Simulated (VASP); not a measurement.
# HPb in VASP: further runs

The runs below take HPb through single point, with PBE.

Program: VASP 6.6.1. These are calculated values, not measurements. Logs are shortened: lines on timing, memory, paths and dates and some standing lists are left out, and cuts for length are marked.

## Step 1: The cell of the first run

The cell holds a slab with vacuum, 4 atoms: a = 5.043 Å, b = 5.043 Å, c = 17.040 Å, α = 90.00°, β = 90.00°, γ = 120.00°.

## Step 2: Single point, PBE

File INCAR:

```
  PREC = Accurate
  ENCUT = 520
  EDIFF = 1E-6
  ISMEAR = -1
  SIGMA = 0.05
  LREAL = False
  LASPH = True
  NELM = 80
  ALGO = Normal
  ISIF = 2
  LWAVE = False
  LCHARG = False
  GGA = PE
  NBANDS = 23
```

File KPOINTS:

```
regular mesh
0
Gamma
  6 6 1
```

File POSCAR:

```
HPb
1.0
    5.0432883731      0.0000000000      0.0000000000
   -2.5216441865      4.3676158497      0.0000000000
    0.0000000000      0.0000000000     17.0400000000
Pb H
2 2
Direct
    0.3333333333      0.6666666667      0.5234944080
    0.6666666667      0.3333333333      0.4765055920
    0.3333333333      0.6666666667      0.6301319028
    0.6666666667      0.3333333333      0.3698680972
```

Potentials or basis: VASP PAW PBE potentials, release 64 (Pb_d, H).

Started as:

```bash
$ cat potpaw_PBE.64/Pb_d/POTCAR potpaw_PBE.64/H/POTCAR > POTCAR
$ mpirun -np 1 vasp_std > vasp.out
```

OUTCAR:

```text
PREC = Accurate
   ENCUT = 520
   EDIFF = 1E-6
   ISMEAR = -1
   LREAL = False
   LASPH = True
   NELM = 80
   ISIF = 2
   GGA = PE

 ion  position               nearest neighbor table
   1  0.333  0.667  0.523-   3 1.82   2 3.02   2 3.02   2 3.02
   2  0.667  0.333  0.477-   4 1.82   1 3.02   1 3.02   1 3.02
   3  0.333  0.667  0.630-   1 1.82
   4  0.667  0.333  0.370-   2 1.82

  LATTYP: Found a hexagonal cell.
 ALAT       =     5.0432883731
 C/A-ratio  =     3.3787479001

  Lattice vectors:

 A1 = (   5.0432883731,   0.0000000000,   0.0000000000)
 A2 = (  -2.5216441865,   4.3676158497,   0.0000000000)
 A3 = (   0.0000000000,   0.0000000000,  17.0400000000)

Analysis of symmetry for initial positions (statically):
=====================================================================
 Subroutine PRICEL returns:
 Original cell was already a primitive cell.

 Routine SETGRP: Setting up the symmetry group for a
 hexagonal supercell.

 Subroutine GETGRP returns: Found 12 space group operations
 (whereof 12 operations were pure point group operations)
 out of a pool of 24 trial point group operations.

The static configuration has the point symmetry D_3d.

Analysis of symmetry for dynamics (positions and initial velocities):
=====================================================================
 Subroutine PRICEL returns:
 Original cell was already a primitive cell.

 Routine SETGRP: Setting up the symmetry group for a
 hexagonal supercell.

 Subroutine GETGRP returns: Found 12 space group operations
 (whereof 12 operations were pure point group operations)
 out of a pool of 24 trial point group operations.

The dynamic configuration has the point symmetry D_3d.

 Subroutine INISYM returns: Found 12 space group operations
 (whereof 12 operations are pure point group operations),
 and found     1 'primitive' translations

----------------------------------------------------------------------------------------

                                     Primitive cell

  volume of cell :     375.3426

  direct lattice vectors                    reciprocal lattice vectors
     5.043288373  0.000000000  0.000000000     0.198283327  0.114478932  0.000000000
    -2.521644187  4.367615850  0.000000000     0.000000000  0.228957865  0.000000000
     0.000000000  0.000000000 17.040000000     0.000000000  0.000000000  0.058685446

  length of vectors
     5.043288373  5.043288373 17.040000000     0.228957865  0.228957865  0.058685446

  position of ions in fractional coordinates (direct lattice)
     0.333333333  0.666666667  0.523494408
     0.666666667  0.333333333  0.476505592
     0.333333333  0.666666667  0.630131903
     0.666666667  0.333333333  0.369868097

  ion indices of the primitive-cell ions
   primitive index   ion index
                 1           1
                 2           2
                 3           3
                 4           4

----------------------------------------------------------------------------------------

 KPOINTS: regular mesh

Automatic generation of k-mesh.
 Grid dimensions read from file:
 generate k-points for:    6    6    1

 Generating k-lattice:

  Cartesian coordinates                     Fractional coordinates (reciprocal lattice)
     0.033047221  0.019079822  0.000000000     0.166666667  0.000000000  0.000000000
     0.000000000  0.038159644  0.000000000     0.000000000  0.166666667  0.000000000
     0.000000000  0.000000000  0.058685446     0.000000000  0.000000000  1.000000000

  Length of vectors
     0.038159644  0.038159644  0.058685446

  Shift w.r.t. Gamma in fractional coordinates (k-lattice)
     0.000000000  0.000000000  0.000000000

 Subroutine IBZKPT returns following result:
 ===========================================

 Found      7 irreducible k-points:

 Following reciprocal coordinates:
            Coordinates               Weight
  0.000000  0.000000  0.000000      1.000000
  0.166667  0.000000  0.000000      6.000000
  0.333333 -0.000000  0.000000      6.000000
  0.500000  0.000000  0.000000      3.000000
  0.166667  0.166667  0.000000      6.000000
  0.333333  0.166667  0.000000     12.000000
  0.333333  0.333333  0.000000      2.000000
   k-points           NKPTS =      7   k-points in BZ     NKDIM =      7   number of bands    NBANDS=     23
   number of dos      NEDOS =    301   number of ions     NIONS =      4
   total plane-waves  NPLWV = 204800
   dimension x,y,z NGX =    40 NGY =   40 NGZ =  128
   dimension x,y,z NGXF=    80 NGYF=   80 NGZF=  256
   ions per type =               2   2
   NGX,Y,Z   is equivalent  to a cutoff of  13.19, 13.19, 12.49 a.u.
   NGXF,Y,Z  is equivalent  to a cutoff of  26.37, 26.37, 24.98 a.u.
 SYSTEM =  unknown system
   PREC   = accura    normal or accurate (medium, high low for compatibility)
   ISTART =      0    job   : 0-new  1-cont  2-samecut
   ICHARG =      2    charge: 1-file 2-atom 10-const
   ISPIN  =      1    spin polarized calculation?
   LNONCOLLINEAR =      F non collinear calculations
   LSORBIT =      F    spin-orbit coupling
   LASPH  =      T    aspherical Exc in radial PAW
   ENCUT  =  520.0 eV  38.22 Ry    6.18 a.u.   9.38  9.38 31.68*2*pi/ulx,y,z
   NELM   =     80;   NELMIN=  2; NELMDL= -5     # of ELM steps
   EDIFF  = 0.1E-05   stopping-criterion for ELM
   LREAL  =      F    real-space projection
   EDIFFG = 0.1E-04   stopping-criterion for IOM
   NSW    =      0    number of steps for IOM
   IBRION =     -1    ionic relax: 0-MD 1-quasi-New 2-CG
   NFREE  =      0    steps in history (QN), initial steepest desc. (CG)
   ISIF   =      2    stress and relaxation
   ISYM   =      2    0-nonsym 1-usesym 2-fastsym
   POTIM  = 0.5000    time-step for ionic-motion
   TEBEG  =    0.0;   TEEND  =   0.0 temperature during run
   PSTRESS=    0.0 pullay stress
   NELECT =      30.0000    total number of electrons
   NUPDOWN=      -1.0000    fix difference up-down
   EMIN   =  10.00;   EMAX   =-10.00  energy-range for DOS
   EFERMI =   0.00;   METHOD = LEGACY
   ISMEAR =    -1;   SIGMA  =   0.05  broadening in eV -4-tet -1-fermi 0-gaus
   EFERMI_NEDOS =   21; number of points for ismear=-14 and -15
   IALGO  =     38    algorithm
   IMIX   =      4    mixing-type and parameters
     AMIX     =   0.40;   BMIX     =  1.00
     AMIX_MAG =   1.60;   BMIX_MAG =  1.00
  volume/ion in A,a.u.               =      93.84       633.23
  Fermi-wavevector in a.u.,A,eV,Ry     =   0.705190  1.332615  6.766076  0.497293
  Thomas-Fermi vector in A             =   1.790634
   LORBIT       =      0    0 simple, 1 ext, 2 COOP (PROOUT), +10 PAW based schemes
   GGA     = PE    functional components
   LHFCALC =     F    Hartree Fock is set to
   AEXX    =    0.0000 exact exchange contribution
   IVDW    =     0    specifies the selected vdW correction
   LEPSILON=     F    determine dielectric tensor
   LRPA    =     F    only Hartree local field effects (RPA)
 non-spin polarized calculation
  energy-cutoff  :      520.00
  volume of cell :      375.34
 maximum number of plane-waves:     10131
 NGX is ok and might be reduce to    40
   NGX = 19   NGY = 19   NGZ = 63

 number of electron      30.0000002 magnetization

 Free energy of the ion-electron system (eV)
  ---------------------------------------------------
  ext. energy  EPLUGINS =         0.00000000
  ---------------------------------------------------
  free energy    TOTEN  =       -12.03635623 eV

  energy without entropy =      -12.03238793  energy(sigma->0) =      -12.03437208

 E-fermi :  -2.9375     XC(G=0):  -2.7794

 val. band max:       -2.9380331662   @ k =   0.0000   0.0000   0.0000
 cond. band min:      -2.2173564625   @ k =   0.1667   0.0000   0.0000
 fundamental gap:      0.7206767037
 Fermi energy:        -2.9375079578

 k-point     1 :       0.0000    0.0000    0.0000
  band No.  band energies     occupation
      1     -19.7168      2.00000
      2     -19.7168      2.00000
      3     -19.5848      2.00000
      4     -19.5848      2.00000
      5     -19.5822      2.00000
      6     -19.4357      2.00000
      7     -19.2761      2.00000
      8     -19.2761      2.00000
      9     -19.2689      2.00000
     10     -19.2689      2.00000
     11     -13.0349      2.00000
     12      -9.1775      2.00000
     13      -4.8394      2.00000
     14      -4.2549      2.00000
     15      -2.9380      1.00525
     16      -2.9380      1.00525
     17       0.4000      0.00000
     18       0.4000      0.00000
     19       0.5954      0.00000
     20       1.1492      0.00000
     21       2.0051      0.00000
     22       2.2850      0.00000
     23       3.1870      0.00000

 k-point     2 :       0.1667    0.0000    0.0000
  band No.  band energies     occupation
      1     -19.7450      2.00000
      2     -19.7365      2.00000
      3     -19.5988      2.00000
      4     -19.5546      2.00000
      5     -19.5497      2.00000
      6     -19.4280      2.00000
      7     -19.3078      2.00000
      8     -19.3051      2.00000
      9     -19.2436      2.00000
     10     -19.2388      2.00000
     11     -12.8508      2.00000
     12      -9.4268      2.00000
     13      -4.9649      2.00000
     14      -4.8822      2.00000
     15      -3.2895      1.99825
     16      -2.2174      0.00000
     17       0.1074      0.00000
     18       0.7492      0.00000
     19       1.0262      0.00000
     20       1.5681      0.00000
     21       2.0593      0.00000
     22       2.6107      0.00000
     23       3.5358      0.00000

 k-point     3 :       0.3333   -0.0000    0.0000
  band No.  band energies     occupation
      1     -19.7808      2.00000
      2     -19.7569      2.00000
      3     -19.6323      2.00000
      4     -19.5271      2.00000
      5     -19.5041      2.00000
      6     -19.3998      2.00000
      7     -19.3272      2.00000
      8     -19.3101      2.00000
      9     -19.2451      2.00000
     10     -19.2186      2.00000
     11     -12.3444      2.00000
     12     -10.1233      2.00000
     13      -5.4783      2.00000
     14      -5.0188      2.00000
     15      -3.8033      2.00000
     16      -2.0478      0.00000
     17       0.3855      0.00000
     18       1.1072      0.00000
     19       2.0750      0.00000
     20       2.2687      0.00000
     21       2.4418      0.00000
     22       3.0227      0.00000
     23       3.6773      0.00000

 k-point     4 :       0.5000    0.0000    0.0000
  band No.  band energies     occupation
      1     -19.7942      2.00000
      2     -19.7612      2.00000
      3     -19.6511      2.00000
      4     -19.5242      2.00000
      5     -19.4889      2.00000
      6     -19.3789      2.00000
      7     -19.3295      2.00000
      8     -19.2902      2.00000
      9     -19.2682      2.00000
     10     -19.2128      2.00000
     11     -11.8904      2.00000
     12     -10.6936      2.00000
     13      -5.5651      2.00000
     14      -5.1190      2.00000
     15      -4.0094      2.00000
     16      -2.1174      0.00000
     17       0.4446      0.00000
     18       1.1240      0.00000
     19       2.4524      0.00000
     20       2.8244      0.00000
     21       3.0370      0.00000
     22       3.6834      0.00000
     23       3.7936      0.00000

 k-point     5 :       0.1667    0.1667    0.0000
  band No.  band energies     occupation
      1     -19.7890      2.00000
      2     -19.7362      2.00000
      3     -19.6228      2.00000
      4     -19.5243      2.00000
      5     -19.5114      2.00000
      6     -19.4251      2.00000
      7     -19.3221      2.00000
      8     -19.3116      2.00000
      9     -19.2496      2.00000
     10     -19.2115      2.00000
     11     -12.5000      2.00000
     12      -9.9082      2.00000
     13      -5.3465      2.00000
     14      -4.9939      2.00000
     15      -3.9811      2.00000
     16      -1.3973      0.00000
     17       0.0482      0.00000
     18       0.8419      0.00000
     19       1.7725      0.00000
     20       1.8324      0.00000
     21       2.4620      0.00000
     22       2.8394      0.00000
     23       3.8272      0.00000

 k-point     6 :       0.3333    0.1667    0.0000
  band No.  band energies     occupation
      1     -19.8252      2.00000
      2     -19.7221      2.00000
      3     -19.6512      2.00000
      4     -19.5079      2.00000
      5     -19.4830      2.00000
      6     -19.4179      2.00000
      7     -19.3339      2.00000
      8     -19.2966      2.00000
      9     -19.2734      2.00000
     10     -19.1878      2.00000
     11     -11.9113      2.00000
     12     -10.6518      2.00000
     13      -5.4715      2.00000
     14      -5.1417      2.00000
     15      -4.5251      2.00000
     16      -1.0839      0.00000
     17       0.3983      0.00000
     18       1.2009      0.00000
     19       1.6570      0.00000
     20       2.5125      0.00000
     21       3.0597      0.00000
     22       3.3575      0.00000
     23       3.8911      0.00000

 k-point     7 :       0.3333    0.3333    0.0000
  band No.  band energies     occupation
      1     -19.8485      2.00000
      2     -19.6789      2.00000
      3     -19.6789      2.00000
      4     -19.4682      2.00000
      5     -19.4682      2.00000
      6     -19.4650      2.00000
      7     -19.3466      2.00000
      8     -19.2885      2.00000
      9     -19.2885      2.00000
     10     -19.1663      2.00000
     11     -11.3001      2.00000
     12     -11.3001      2.00000
     13      -5.2872      2.00000
     14      -5.2872      2.00000
     15      -5.0015      2.00000
     16       0.1040      0.00000
     17       0.1040      0.00000
     18       1.2735      0.00000
     19       1.9466      0.00000
     20       1.9466      0.00000
     21       3.1775      0.00000
     22       3.7460      0.00000
     23       3.7460      0.00000

------------------------ aborting loop because EDIFF is reached ----------------------------------------

  FORCE on cell =-STRESS in cart. coord.  units (eV):
  Direction    XX          YY          ZZ          XY          YZ          ZX
  --------------------------------------------------------------------------------------
  -------------------------------------------------------------------------------------
  Total       -0.0620902     -0.0620902     -0.0800312     -0.0000000      0.0000000      0.0000000
  in kB       -0.2650366     -0.2650366     -0.3416191     -0.0000000      0.0000000      0.0000000
  external PRESSURE =      -0.2905641 kB  Pullay stress =       0.0000000 kB

 VOLUME and BASIS-vectors are now :
 -----------------------------------------------------------------------------
  energy-cutoff  :      520.00
  volume of cell :      375.34
      direct lattice vectors                 reciprocal lattice vectors
     5.043288373  0.000000000  0.000000000     0.198283327  0.114478932  0.000000000
    -2.521644187  4.367615850  0.000000000     0.000000000  0.228957865  0.000000000
     0.000000000  0.000000000 17.040000000     0.000000000  0.000000000  0.058685446

 POSITION                                       TOTAL-FORCE (eV/Angst)
 -----------------------------------------------------------------------------------
     -0.00000      2.91174      8.92034         0.000000     -0.000000      0.001574
      2.52164      1.45587      8.11966        -0.000000      0.000000     -0.001574
     -0.00000      2.91174     10.73745         0.000000      0.000000     -0.006472
      2.52164      1.45587      6.30255         0.000000     -0.000000      0.006472
 -----------------------------------------------------------------------------------
    total drift:                               -0.000000     -0.000000      0.000000

  FREE ENERGIE OF THE ION-ELECTRON SYSTEM (eV)
  ---------------------------------------------------
  free  energy   TOTEN  =       -12.0363562331 eV

  energy  without entropy=      -12.0323879262  energy(sigma->0) =      -12.03437208
```

Run time: 65 s. Hardware: 1 thread of Intel Xeon Platinum 8488C (Sapphire Rapids), shared host; peak memory 0.47 GiB.

What came out:

```
Free energy            : -12.0364 eV
Largest force          : 0.006 eV/Å
Band gap on the k mesh : zero (filled and empty bands touch)
```

Forces in eV/Å, atoms in the order of the input:
```
Pb   0.000  0.000  0.002
Pb   0.000  0.000 -0.002
H    0.000  0.000 -0.006
H    0.000  0.000  0.006
```

Caveat: spin-orbit coupling is left out, which moves the levels of the heavy elements.

[end of part 1 of 2]
